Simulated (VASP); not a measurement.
OSZICAR of a VASP run on PbI2 (1T layered):

### OSZICAR
```
       N       E                     dE             d eps       ncg     rms          rms(c)
DAV:   1     0.210059676158E+03    0.21006E+03   -0.10368E+04   872   0.112E+03
DAV:   2     0.949098987083E+01   -0.20057E+03   -0.19580E+03  1014   0.299E+02
DAV:   3    -0.811738391632E+01   -0.17608E+02   -0.17247E+02  1054   0.966E+01
DAV:   4    -0.871645921464E+01   -0.59908E+00   -0.59617E+00  1214   0.228E+01
DAV:   5    -0.872674190577E+01   -0.10283E-01   -0.10281E-01  1016   0.225E+00    0.360E+00
DAV:   6    -0.854748256405E+01    0.17926E+00   -0.46424E-01  1096   0.486E+00    0.244E+00
DAV:   7    -0.854411795028E+01    0.33646E-02   -0.18513E-01  1058   0.227E+00    0.111E+00
DAV:   8    -0.854633317446E+01   -0.22152E-02   -0.24264E-02   902   0.148E+00    0.231E-01
DAV:   9    -0.854642084806E+01   -0.87674E-04   -0.29959E-03   942   0.458E-01    0.102E-01
DAV:  10    -0.854656512313E+01   -0.14428E-03   -0.40027E-04   924   0.164E-01    0.305E-02
DAV:  11    -0.854658356186E+01   -0.18439E-04   -0.47644E-05  1086   0.429E-02    0.133E-02
DAV:  12    -0.854658497334E+01   -0.14115E-05   -0.11649E-05   948   0.214E-02    0.320E-03
DAV:  13    -0.854658505468E+01   -0.81346E-07   -0.72759E-07   630   0.567E-03
   1 F= -.85465851E+01 E0= -.85524227E+01  d E =0.233505E-01
```

### Question
Which electronic solver shows in the log?

### Answer
It is blocked Davidson (ALGO = Normal, or the opening steps of other solvers). The INCAR had ALGO = Normal.

### Question
Can the final energy be trusted as converged?

### Answer
Only in part. Self-consistency was reached, but PbI2 has a gap, and the wide Methfessel-Paxton smearing (SIGMA = 0.5 eV) leaves states near the valence band edge partly filled, so the energy carries a smearing error. The run stopped with EDIFF = 1E-6, NELM = 100 (PBE GGA, plane waves, VASP's PBE PAW potentials (set 64)).

The compound is PbI2 in the 1T layered structure. The cell was not relaxed at this level. The run is one of a series of settings (ISMEAR = 2, SIGMA = 0.5 against the base run), some of them coarse on purpose.
